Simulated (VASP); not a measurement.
Level of theory: PBE GGA, VASP's PBE PAW potentials (set 64) (plane waves; VASP 6.6.1).

VASP ran on this input.

### POSCAR
```
Tb
1
    3.6727820000     0.0000000000     0.0000000000
   -1.8363910000     3.1807230000     0.0000000000
    0.0000000000     0.0000000000    17.8242830000
Tb
6
Direct
  0.6666670000   0.3333330000   0.9172400000
  0.3333330000   0.6666670000   0.0827600000
  0.3333330000   0.6666670000   0.4172400000
  0.6666670000   0.3333330000   0.5827600000
  0.0000000000   0.0000000000   0.2500000000
  0.0000000000   0.0000000000   0.7500000000
```

**INCAR**
```
SYSTEM = Tb
PREC = Accurate
ENCUT = 300
EDIFF = 1E-6
NELM = 100
ALGO = Normal
LREAL = .FALSE.
LASPH = .TRUE.
ISMEAR = 0
SIGMA = 0.2
GGA = PE
LMAXMIX = 6
LWAVE = .FALSE.
LCHARG = .FALSE.
ISIF = 2
ISPIN = 2
LORBIT = 11
```

**KPOINTS**
```
Automatic mesh
0
gamma
 6 6 1
0.5 0.5 0.5
```

POTCAR, in this order: Tb (PBE.64 set). Program: vasp_std. The INCAR's line for the spin-polarised start is left out here.

The run wrote:

### OUTCAR
```
 ion  position               nearest neighbor table
   1  0.667  0.333  0.917-
   2  0.333  0.667  0.083-
   3  0.333  0.667  0.417-
   4  0.667  0.333  0.583-
   5  0.000  0.000  0.250-
   6  0.000  0.000  0.750-
  LATTYP: Found a hexagonal cell.
 ALAT       =     3.6727820000
 C/A-ratio  =     4.8530740458
 Subroutine PRICEL returns:
 Original cell was already a primitive cell.
 Subroutine GETGRP returns: Found 24 space group operations
The static configuration has the point symmetry D_3d.
 The point group associated with its full space group is D_6h.
The dynamic configuration has the point symmetry D_3d.
The overall configuration has the point symmetry D_3d.
 Subroutine INISYM returns: Found 24 space group operations
 Subroutine IBZKPT returns following result:
 Found     12 irreducible k-points:

 Following reciprocal coordinates:
            Coordinates               Weight
  0.083333  0.083333  0.500000      6.000000
  0.250000  0.083333  0.500000     12.000000
  0.416667  0.083333  0.500000     12.000000
 -0.416667  0.083333  0.500000     12.000000
 -0.250000  0.083333  0.500000     12.000000
 -0.083333  0.083333  0.500000      6.000000
  0.250000  0.250000  0.500000      6.000000
  0.416667  0.250000  0.500000     12.000000
 -0.416667  0.250000  0.500000     12.000000
 -0.250000  0.250000  0.500000      6.000000
  0.416667  0.416667  0.500000      6.000000
 -0.416667  0.416667  0.500000      6.000000
   k-points           NKPTS =     12   k-points in BZ     NKDIM =     12   number of bands    NBANDS=     86
   number of dos      NEDOS =    301   number of ions     NIONS =      6
   total plane-waves  NPLWV =  62208
   dimension x,y,z NGX =    24 NGY =   24 NGZ =  108
   dimension x,y,z NGXF=    48 NGYF=   48 NGZF=  216
   ions per type =               6
   PREC   = accura    normal or accurate (medium, high low for compatibility)
   ISTART =      0    job   : 0-new  1-cont  2-samecut
   ICHARG =      2    charge: 1-file 2-atom 10-const
   ISPIN  =      2    spin polarized calculation?
   LNONCOLLINEAR =      F non collinear calculations
   LSORBIT =      F    spin-orbit coupling
   INIWAV =      1    electr: 0-lowe 1-rand  2-diag
   ENCUT  =  300.0 eV  22.05 Ry    4.70 a.u.   5.19  5.19 25.17*2*pi/ulx,y,z
   NELM   =    100;   NELMIN=  2; NELMDL= -5     # of ELM steps
   EDIFF  = 0.1E-05   stopping-criterion for ELM
   LREAL  =      F    real-space projection
   NLSPLINE    = F    spline interpolate recip. space projectors
   LMAXMIX     =    6 max onsite mixed and CHGCAR
   VOSKOWN=      0    Vosko Wilk Nusair interpolation
   EDIFFG = 0.1E-04   stopping-criterion for IOM
   NSW    =      0    number of steps for IOM
   NBLOCK =      1;   KBLOCK =      1    inner block; outer block
   IBRION =     -1    ionic relax: 0-MD 1-quasi-New 2-CG
   NFREE  =      0    steps in history (QN), initial steepest desc. (CG)
   ISIF   =      2    stress and relaxation
   ISYM   =      2    0-nonsym 1-usesym 2-fastsym
   TEIN   =    0.0    initial temperature
   TEBEG  =    0.0;   TEEND  =   0.0 temperature during run
   SMASS  =  -3.00    Nose mass-parameter (am)
   PSTRESS=    0.0 pullay stress
   NELECT =     114.0000    total number of electrons
   EFERMI =   0.00;   METHOD = LEGACY
   ISMEAR =     0;   SIGMA  =   0.20  broadening in eV -4-tet -1-fermi 0-gaus
   IALGO  =     38    algorithm
   LDIAG  =      T    sub-space diagonalisation (order eigenvalues)
   IMIX   =      4    mixing-type and parameters
     AMIX     =   0.40;   BMIX     =  1.00
     AMIX_MAG =   1.60;   BMIX_MAG =  1.00
     AMIN     =   0.10
...
```

OSZICAR:
```
...
DAV:  12    -0.659766480913E+02    0.59967E+01   -0.10449E+01  6132   0.301E+01    0.839E+01
DAV:  13    -0.630886029676E+02    0.28880E+01   -0.78587E+00  6314   0.180E+01    0.728E+01
DAV:  14    -0.622784628407E+02    0.81014E+00   -0.34637E+00  7432   0.529E+00    0.709E+01
DAV:  15    -0.681553392970E+02   -0.58769E+01   -0.60293E+00  5326   0.201E+01    0.793E+01
DAV:  16    -0.675099245359E+02    0.64541E+00   -0.79027E-01  6810   0.180E+01    0.790E+01
DAV:  17    -0.651811912265E+02    0.23287E+01   -0.78768E-01  5350   0.951E+00    0.751E+01
DAV:  18    -0.628004718767E+02    0.23807E+01   -0.31334E+00  5216   0.167E+01    0.632E+01
DAV:  19    -0.726372002632E+02   -0.98367E+01   -0.34545E+00  6266   0.155E+01    0.137E+02
DAV:  20    -0.761615357379E+02   -0.35243E+01   -0.17584E+00  7342   0.648E+00    0.146E+02
DAV:  21    -0.727462146915E+02    0.34153E+01   -0.38959E-01  7612   0.254E+00    0.128E+02
DAV:  22    -0.960158225603E+02   -0.23270E+02   -0.37123E+00  5816   0.166E+01    0.167E+02
DAV:  23    -0.962903143273E+02   -0.27449E+00   -0.83109E-01  7008   0.425E+00    0.169E+02
DAV:  24    -0.110592143830E+03   -0.14302E+02   -0.19626E+00  6026   0.113E+01    0.189E+02
DAV:  25    -0.110697053431E+03   -0.10491E+00   -0.58022E-01  7808   0.327E+00    0.193E+02
DAV:  26    -0.112696101702E+03   -0.19990E+01   -0.60359E-02  6898   0.119E+00    0.195E+02
DAV:  27    -0.111038779519E+03    0.16573E+01   -0.30034E-02  6286   0.801E-01    0.194E+02
DAV:  28    -0.110101096868E+03    0.93768E+00   -0.11608E+00  5182   0.789E+00    0.201E+02
DAV:  29    -0.117918854030E+03   -0.78178E+01   -0.20009E+00  5664   0.805E+00    0.207E+02
DAV:  30    -0.125236334705E+03   -0.73175E+01   -0.12236E+00  5820   0.462E+00    0.207E+02
DAV:  31    -0.134305070688E+03   -0.90687E+01   -0.38333E-01  6880   0.219E+00    0.209E+02
DAV:  32    -0.124357556850E+03    0.99475E+01   -0.19955E-01  6598   0.242E+00    0.208E+02
DAV:  33    -0.832114748164E+02    0.41146E+02   -0.99261E-01  5666   0.534E+00    0.193E+02
DAV:  34    -0.567794899657E+02    0.26432E+02   -0.44464E+01  6040   0.137E+01    0.114E+02
DAV:  35    -0.560110009814E+02    0.76849E+00   -0.99811E+00  6432   0.799E+00    0.798E+01
DAV:  36    -0.558987976582E+02    0.11220E+00   -0.21169E+00  7496   0.494E+00    0.632E+01
DAV:  37    -0.544554956748E+02    0.14433E+01   -0.62207E-01  6044   0.469E+00    0.590E+01
DAV:  38    -0.541485437675E+02    0.30695E+00   -0.35466E-01  6648   0.382E+00    0.583E+01
DAV:  39    -0.543015721945E+02   -0.15303E+00   -0.30129E+00  6344   0.102E+01    0.587E+01
DAV:  40    -0.542298227879E+02    0.71749E-01   -0.20949E+00  6018   0.929E+00    0.522E+01
DAV:  41    -0.555266500965E+02   -0.12968E+01   -0.38068E+00  6336   0.979E+00    0.604E+01
DAV:  42    -0.550622898928E+02    0.46436E+00   -0.76606E-01  5552   0.520E+00    0.563E+01
DAV:  43    -0.540421537307E+02    0.10201E+01   -0.23066E+00  5488   0.148E+01    0.416E+01
DAV:  44    -0.558881032779E+02   -0.18459E+01   -0.94897E-01  5916   0.707E+00    0.321E+01
DAV:  45    -0.563161339949E+02   -0.42803E+00   -0.36120E-01  6294   0.537E+00    0.275E+01
DAV:  46    -0.563918462348E+02   -0.75712E-01   -0.25861E-01  6618   0.318E+00    0.269E+01
DAV:  47    -0.564373844018E+02   -0.45538E-01   -0.71304E-02  7150   0.159E+00    0.261E+01
DAV:  48    -0.565014922073E+02   -0.64108E-01   -0.38064E-02  6544   0.122E+00    0.276E+01
DAV:  49    -0.566584145934E+02   -0.15692E+00   -0.47619E-02  6936   0.157E+00    0.299E+01
DAV:  50    -0.578257485078E+02   -0.11673E+01   -0.69879E-01  5686   0.675E+00    0.387E+01
DAV:  51    -0.579558216654E+02   -0.13007E+00   -0.23470E-01  5598   0.525E+00    0.434E+01
DAV:  52    -0.589499677372E+02   -0.99415E+00   -0.20101E-01  6130   0.382E+00    0.475E+01
DAV:  53    -0.596981374004E+02   -0.74817E+00   -0.23417E-01  6560   0.388E+00    0.525E+01
DAV:  54    -0.596441117849E+02    0.54026E-01   -0.74175E-02  7298   0.133E+00    0.522E+01
DAV:  55    -0.596459284521E+02   -0.18167E-02   -0.10009E-02  7496   0.462E-01    0.516E+01
DAV:  56    -0.715187711260E+02   -0.11873E+02   -0.39688E+00  5602   0.247E+01    0.855E+01
DAV:  57    -0.707537939288E+02    0.76498E+00   -0.12877E+00  6422   0.533E+00    0.860E+01
DAV:  58    -0.699586033226E+02    0.79519E+00   -0.14662E-01  7544   0.204E+00    0.841E+01
DAV:  59    -0.697478090922E+02    0.21079E+00   -0.32972E-02  7124   0.766E-01    0.829E+01
DAV:  60    -0.696409660430E+02    0.10684E+00   -0.73304E-03  7136   0.565E-01    0.817E+01
DAV:  61    -0.661572943130E+02    0.34837E+01   -0.10877E+00  5232   0.562E+00    0.717E+01
DAV:  62    -0.624098817423E+02    0.37474E+01   -0.88420E-01  6216   0.696E+00    0.529E+01
DAV:  63    -0.596151763275E+02    0.27947E+01   -0.11178E+00  6398   0.858E+00    0.428E+01
DAV:  64    -0.597670389377E+02   -0.15186E+00   -0.60602E-01  7412   0.329E+00    0.409E+01
DAV:  65    -0.597559394071E+02    0.11100E-01   -0.67246E-02  7432   0.142E+00    0.399E+01
DAV:  66    -0.581253969742E+02    0.16305E+01   -0.61566E-01  6016   0.974E+00    0.409E+01
DAV:  67    -0.580120303009E+02    0.11337E+00   -0.32453E-01  6852   0.368E+00    0.405E+01
DAV:  68    -0.578082343981E+02    0.20380E+00   -0.23261E-01  7352   0.293E+00    0.401E+01
DAV:  69    -0.576912658456E+02    0.11697E+00   -0.15376E-01  6746   0.346E+00    0.400E+01
DAV:  70    -0.577598308427E+02   -0.68565E-01   -0.93143E-02  6914   0.200E+00    0.400E+01
DAV:  71    -0.589677541455E+02   -0.12079E+01   -0.43856E-01  5782   0.581E+00    0.392E+01
DAV:  72    -0.590833780953E+02   -0.11562E+00   -0.16431E-01  6260   0.293E+00    0.409E+01
DAV:  73    -0.586073464618E+02    0.47603E+00   -0.25077E-01  6066   0.609E+00    0.388E+01
DAV:  74    -0.584994080083E+02    0.10794E+00   -0.11409E-01  6092   0.481E+00    0.372E+01
DAV:  75    -0.584731179387E+02    0.26290E-01   -0.29150E-01  6482   0.497E+00    0.358E+01
DAV:  76    -0.570178181235E+02    0.14553E+01   -0.11152E+00  5870   0.121E+01    0.361E+01
DAV:  77    -0.579229427193E+02   -0.90512E+00   -0.32052E-01  6630   0.621E+00    0.375E+01
DAV:  78    -0.577206810228E+02    0.20226E+00   -0.11101E-01  7064   0.428E+00    0.351E+01
DAV:  79    -0.568580832713E+02    0.86260E+00   -0.37954E-01  6786   0.104E+01    0.311E+01
DAV:  80    -0.569378810315E+02   -0.79798E-01   -0.13648E-01  6232   0.516E+00    0.303E+01
DAV:  81    -0.563223236878E+02    0.61556E+00   -0.99788E-01  6350   0.111E+01    0.222E+01
DAV:  82    -0.567394025598E+02   -0.41708E+00   -0.34384E-01  6490   0.531E+00    0.189E+01
DAV:  83    -0.570139171504E+02   -0.27451E+00   -0.30127E-01  6764   0.562E+00    0.244E+01
DAV:  84    -0.570359785746E+02   -0.22061E-01   -0.19418E-01  6408   0.590E+00    0.268E+01
DAV:  85    -0.570698659863E+02   -0.33887E-01   -0.13203E-01  6014   0.372E+00    0.258E+01
DAV:  86    -0.571565818234E+02   -0.86716E-01   -0.95255E-02  6520   0.344E+00    0.268E+01
DAV:  87    -0.571939805225E+02   -0.37399E-01   -0.30617E-02  7104   0.867E-01    0.270E+01
DAV:  88    -0.571938678909E+02    0.11263E-03   -0.70741E-03  7420   0.425E-01    0.270E+01
DAV:  89    -0.571925993163E+02    0.12686E-02   -0.47252E-03  7200   0.719E-01    0.274E+01
DAV:  90    -0.572176267596E+02   -0.25027E-01   -0.33790E-03  6384   0.578E-01    0.271E+01
DAV:  91    -0.555749418028E+02    0.16427E+01   -0.79926E-01  5814   0.131E+01    0.315E+01
DAV:  92    -0.560723937498E+02   -0.49745E+00   -0.19288E-01  5982   0.286E+00    0.287E+01
DAV:  93    -0.566762054025E+02   -0.60381E+00   -0.13786E-01  6102   0.563E+00    0.324E+01
DAV:  94    -0.568239204713E+02   -0.14772E+00   -0.11707E-01  6318   0.547E+00    0.360E+01
DAV:  95    -0.564317282472E+02    0.39219E+00   -0.62041E-02  6470   0.456E+00    0.328E+01
DAV:  96    -0.563051943782E+02    0.12653E+00   -0.26474E-01  6398   0.512E+00    0.264E+01
DAV:  97    -0.564782441719E+02   -0.17305E+00   -0.85020E-02  6402   0.195E+00    0.277E+01
DAV:  98    -0.567656072789E+02   -0.28736E+00   -0.96782E-02  6328   0.179E+00    0.317E+01
DAV:  99    -0.568036623251E+02   -0.38055E-01   -0.23035E-02  6776   0.824E-01    0.323E+01
DAV: 100    -0.574735178728E+02   -0.66986E+00   -0.10677E-01  5942   0.377E+00
   1 F= -.57473518E+02 E0= -.57200309E+02  d E =-.546417E+00  mag=    35.3514
```

### OUTCAR
```
------------------------ aborting loop EDIFF was not reached (unconverged)  ----------------------------
  FORCE on cell =-STRESS in cart. coord.  units (eV):
  Direction    XX          YY          ZZ          XY          YZ          ZX
  --------------------------------------------------------------------------------------
  Total       73.4887136     73.4887361    -41.7007435      0.0000000      0.0000000      0.0000000
  in kB      565.4551427    565.4553153   -320.8642348      0.0000000      0.0000000      0.0000000
  external PRESSURE =     270.0154077 kB  Pullay stress =       0.0000000 kB
  volume of cell :      208.23
      direct lattice vectors                 reciprocal lattice vectors
     3.672782000  0.000000000  0.000000000     0.272273171  0.157196964  0.000000000
    -1.836391000  3.180723000  0.000000000     0.000000000  0.314393929  0.000000000
     0.000000000  0.000000000 17.824283000     0.000000000  0.000000000  0.056103238
 POSITION                                       TOTAL-FORCE (eV/Angst)
 -----------------------------------------------------------------------------------
      1.83639      1.06024     16.34915        -0.000000      0.000000      0.796523
     -0.00000      2.12048      1.47514        -0.000000      0.000000     -0.796523
     -0.00000      2.12048      7.43700         0.000000     -0.000000      0.796523
      1.83639      1.06024     10.38728         0.000000     -0.000000     -0.796523
      0.00000      0.00000      4.45607         0.000000      0.000000     -0.000000
      0.00000      0.00000     13.36821        -0.000000      0.000000     -0.000000
 -----------------------------------------------------------------------------------
    total drift:                                0.000000     -0.000000      0.000000
  FREE ENERGIE OF THE ION-ELECTRON SYSTEM (eV)
  ---------------------------------------------------
  free  energy   TOTEN  =       -57.4735178728 eV

  energy  without entropy=      -56.9271004045  energy(sigma->0) =      -57.20030914

 total charge

# of ion       s       p       d       f       tot
--------------------------------------------------
    1        2.080   5.579   0.424   9.058  17.140
    2        2.080   5.579   0.424   9.058  17.140
    3        2.080   5.579   0.424   9.058  17.140
    4        2.080   5.579   0.424   9.058  17.140
    5        2.079   5.574   0.380   6.942  14.974
    6        2.079   5.574   0.380   6.942  14.974
--------------------------------------------------
tot         12.476  33.463   2.456  50.114  98.508

 magnetization (x)

# of ion       s       p       d       f       tot
--------------------------------------------------
    1        0.001  -0.032   0.134   4.746   4.848
    2        0.001  -0.032   0.134   4.746   4.848
    3        0.001  -0.032   0.134   4.746   4.848
    4        0.001  -0.032   0.134   4.746   4.848
    5        0.000  -0.033   0.094   6.840   6.900
    6        0.000  -0.033   0.094   6.840   6.900
--------------------------------------------------
tot          0.004  -0.195   0.721  32.662  33.193
```
(Selected blocks of OUTCAR.)

**stdout**
```
...
DAV:  81    -0.563223236878E+02    0.61556E+00   -0.99788E-01  6350   0.111E+01    0.222E+01
DAV:  82    -0.567394025598E+02   -0.41708E+00   -0.34384E-01  6490   0.531E+00    0.189E+01
DAV:  83    -0.570139171504E+02   -0.27451E+00   -0.30127E-01  6764   0.562E+00    0.244E+01
DAV:  84    -0.570359785746E+02   -0.22061E-01   -0.19418E-01  6408   0.590E+00    0.268E+01
DAV:  85    -0.570698659863E+02   -0.33887E-01   -0.13203E-01  6014   0.372E+00    0.258E+01
DAV:  86    -0.571565818234E+02   -0.86716E-01   -0.95255E-02  6520   0.344E+00    0.268E+01
DAV:  87    -0.571939805225E+02   -0.37399E-01   -0.30617E-02  7104   0.867E-01    0.270E+01
DAV:  88    -0.571938678909E+02    0.11263E-03   -0.70741E-03  7420   0.425E-01    0.270E+01
DAV:  89    -0.571925993163E+02    0.12686E-02   -0.47252E-03  7200   0.719E-01    0.274E+01
DAV:  90    -0.572176267596E+02   -0.25027E-01   -0.33790E-03  6384   0.578E-01    0.271E+01
DAV:  91    -0.555749418028E+02    0.16427E+01   -0.79926E-01  5814   0.131E+01    0.315E+01
DAV:  92    -0.560723937498E+02   -0.49745E+00   -0.19288E-01  5982   0.286E+00    0.287E+01
DAV:  93    -0.566762054025E+02   -0.60381E+00   -0.13786E-01  6102   0.563E+00    0.324E+01
DAV:  94    -0.568239204713E+02   -0.14772E+00   -0.11707E-01  6318   0.547E+00    0.360E+01
DAV:  95    -0.564317282472E+02    0.39219E+00   -0.62041E-02  6470   0.456E+00    0.328E+01
DAV:  96    -0.563051943782E+02    0.12653E+00   -0.26474E-01  6398   0.512E+00    0.264E+01
DAV:  97    -0.564782441719E+02   -0.17305E+00   -0.85020E-02  6402   0.195E+00    0.277E+01
DAV:  98    -0.567656072789E+02   -0.28736E+00   -0.96782E-02  6328   0.179E+00    0.317E+01
DAV:  99    -0.568036623251E+02   -0.38055E-01   -0.23035E-02  6776   0.824E-01    0.323E+01
DAV: 100    -0.574735178728E+02   -0.66986E+00   -0.10677E-01  5942   0.377E+00

 -----------------------------------------------------------------------------
|                                                                             |
|           W    W    AA    RRRRR   N    N  II  N    N   GGGG   !!!           |
|           W    W   A  A   R    R  NN   N  II  NN   N  G    G  !!!           |
|           W    W  A    A  R    R  N N  N  II  N N  N  G       !!!           |
|           W WW W  AAAAAA  RRRRR   N  N N  II  N  N N  G  GGG   !            |
|           WW  WW  A    A  R   R   N   NN  II  N   NN  G    G                |
|           W    W  A    A  R    R  N    N  II  N    N   GGGG   !!!           |
|                                                                             |
|     The electronic self-consistency was not achieved in the given           |
|     number of steps (NELM). The forces and other quantities evaluated       |
|     might not be reliable so examine the results carefully. If you find     |
|     spurious results, we suggest increasing NELM, if you were close to      |
|     convergence or switching to a different ALGO or adjusting the           |
|     density mixing parameters otherwise.                                    |
|                                                                             |
 -----------------------------------------------------------------------------

   1 F= -.57473518E+02 E0= -.57200309E+02  d E =-.546417E+00  mag=    35.3514
```

The run did not converge; its last values are not results.

At this cut-off the stress carries a Pulay error, which pulls relaxed volumes low. The run has a spin-polarised start.

The structure comes from a computed database's Tb entry, with its cell scaled, so the lattice constants are not equilibrium values; how it stands against other phases isn't given here. The cell was not relaxed at this level. The k-mesh is coarse (spacing up to 0.35 per Å, 2π included), so the numbers may not be converged in it.
